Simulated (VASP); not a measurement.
# RbTl3 (Pm-3m) in VASP: a series of runs, part 2 of 2

VASP 6.6.1.

**4. Single point, PBEsol+D3(BJ)**

This run uses another cell than the first one, of 65.24 Å³/atom.

File INCAR:

```
PREC = Accurate
ENCUT = 500
EDIFF = 1E-6
ISMEAR = -1
SIGMA = 0.1
LREAL = F
LASPH = T
NELM = 120
ALGO = Normal
ISIF = 2
LWAVE = F
LCHARG = F
GGA = PS
IVDW = 12
NBANDS = 32
GGA_COMPAT = F
```

File KPOINTS:

```
regular mesh
0
Gamma
  4 4 4
```

File POSCAR:

```
RbTl3
1.0
    6.3903905569      0.0000000000      0.0000000000
    0.0000000000      6.3903905569      0.0000000000
    0.0000000000      0.0000000000      6.3903905569
Rb Tl
1 3
Direct
    0.0000000000      0.0000000000      0.0000000000
    0.5000000000      0.0000000000      0.0000000000
    0.0000000000      0.0000000000      0.5000000000
    0.0000000000      0.5000000000      0.0000000000
```

Potentials or basis: VASP PAW PBE potentials, release 64 (Rb_sv, Tl_d).

Command:

```console
$ cat potpaw_PBE.64/Rb_sv/POTCAR potpaw_PBE.64/Tl_d/POTCAR > POTCAR
$ mpirun -np 1 vasp_std > vasp.out
```

OUTCAR:

```text
PREC = Accurate
   ENCUT = 500
   EDIFF = 1E-6
   ISMEAR = -1
   LREAL = F
   LASPH = T
   NELM = 120
   ISIF = 2
   GGA = PS
   IVDW = 12
 IVDW          = 12

 ion  position               nearest neighbor table
   1  0.000  0.000  0.000-   2 3.20   3 3.20   4 3.20   3 3.20   4 3.20   2 3.20
   2  0.500  0.000  0.000-   1 3.20   1 3.20
   3  0.000  0.000  0.500-   1 3.20   1 3.20
   4  0.000  0.500  0.000-   1 3.20   1 3.20

  LATTYP: Found a simple cubic cell.
 ALAT       =     6.3903905569

  Lattice vectors:

 A1 = (   6.3903905569,   0.0000000000,   0.0000000000)
 A2 = (   0.0000000000,   6.3903905569,   0.0000000000)
 A3 = (   0.0000000000,   0.0000000000,   6.3903905569)

Analysis of symmetry for initial positions (statically):
=====================================================================
 Subroutine PRICEL returns:
 Original cell was already a primitive cell.

 Routine SETGRP: Setting up the symmetry group for a
 simple cubic supercell.

 Subroutine GETGRP returns: Found 48 space group operations
 (whereof 48 operations were pure point group operations)
 out of a pool of 48 trial point group operations.
[... 151 lines left out ...]

 E-fermi :   0.6715     XC(G=0):  -6.4184

 val. band max:        0.6076423785   @ k =   0.2500   0.0000   0.0000
 cond. band min:       0.6939841656   @ k =   0.0000   0.0000   0.0000
 fundamental gap:      0.0863417870
 Fermi energy:         0.6714685080

 k-point     1 :       0.0000    0.0000    0.0000
  band No.  band energies     occupation
      1     -27.3814      2.00000
      2     -11.6917      2.00000
      3     -11.6917      2.00000
      4     -11.6917      2.00000
      5     -11.4877      2.00000
      6     -11.4877      2.00000
[... 339 lines left out ...]
     31       4.1357      0.00000
     32       4.1357      0.00000

------------------------ aborting loop because EDIFF is reached ----------------------------------------

 Edisp (eV)   -0.74471

 E8    (eV) :    -0.5585

  FORCE on cell =-STRESS in cart. coord.  units (eV):
  Direction    XX          YY          ZZ          XY          YZ          ZX
  --------------------------------------------------------------------------------------
  -------------------------------------------------------------------------------------
  Total      -0.02086    -0.02086    -0.02086     0.00000    -0.00000     0.00000
  in kB      -0.12810    -0.12810    -0.12810     0.00000    -0.00000     0.00000
  external pressure =       -0.13 kB  Pullay stress =        0.00 kB

 VOLUME and BASIS-vectors are now :
 -----------------------------------------------------------------------------
  energy-cutoff  :      500.00
  volume of cell :      260.96
      direct lattice vectors                 reciprocal lattice vectors
     6.390390557  0.000000000  0.000000000     0.156484958  0.000000000  0.000000000
     0.000000000  6.390390557  0.000000000     0.000000000  0.156484958  0.000000000
     0.000000000  0.000000000  6.390390557     0.000000000  0.000000000  0.156484958

 POSITION                                       TOTAL-FORCE (eV/Angst)
 -----------------------------------------------------------------------------------
      0.00000      0.00000      0.00000         0.000000      0.000000      0.000000
      3.19520      0.00000      0.00000         0.000000      0.000000      0.000000
      0.00000      0.00000      3.19520         0.000000      0.000000      0.000000
      0.00000      3.19520      0.00000         0.000000      0.000000      0.000000
 -----------------------------------------------------------------------------------
    total drift:                                0.000000      0.000000      0.000000

  FREE ENERGIE OF THE ION-ELECTRON SYSTEM (eV)
  ---------------------------------------------------
  free  energy   TOTEN  =        -5.6498778537 eV

  energy  without entropy=       -5.5001212408  energy(sigma->0) =       -5.57499955
```

stdout:

```text
POSCAR found type information on POSCAR RbTl
 POSCAR found :  2 types and       4 ions
 scaLAPACK will be used
 -----------------------------------------------------------------------------
|                                                                             |
|                                                                             |
|     You enforced a specific xc type in the INCAR file but a different       |
|     I HOPE YOU KNOW WHAT YOU ARE DOING!                                     |
|                                                                             |
 -----------------------------------------------------------------------------

 LDA part: xc-table for (Slater+PW92), standard interpolation
 POSCAR, INCAR and KPOINTS ok, starting setup
 FFT: planning ... GRIDC
 FFT: planning ... GRID_SOFT
 FFT: planning ... GRID
 WAVECAR not read
 entering main loop
```

It took 63 s on 1 thread of Intel Xeon 8481C, shared host; peak memory 0.35 GiB.

What came out:

```
Free energy                : -5.6499 eV
Pressure                   : 0.0 GPa
Band gap on the k mesh     : zero (bands 24 and 25 overlap by 1.10 eV)
Dispersion energy per atom : -0.186 eV
```

Caveat: three body term missing; the PAW data sets were made with another functional, which shifts forces and pressure a little; spin-orbit coupling is left out, which moves the levels of the heavy elements.

**5. Summary**

```tsv
cell	k mesh	gap on the mesh (eV)	pressure (GPa)
a = 4.964 Å, 4 atoms, atomic positions A	4 × 4 × 4	none	-0.2
a = 6.390 Å, 4 atoms, atomic positions B	3 × 3 × 3	none	0.0
a = 6.390 Å, 4 atoms, atomic positions B	4 × 4 × 4	none	0.0
```

Alike in all rows: task single point; level PBEsol+D3(BJ); potentials or basis VASP PAW PBE potentials, release 64 (Rb_sv, Tl_d); no spin polarisation; cutoff (eV) 500; smearing fermi-dirac 0.1 eV.

Caveats: three body term missing; the PAW data sets were made with another functional, which shifts forces and pressure a little; spin-orbit coupling is left out, which moves the levels of the heavy elements.

Total energies depend on the potentials used, so only differences within one code and one set of settings carry meaning.

The gap in the log of VASP goes by the Fermi energy; the results here count the filled bands.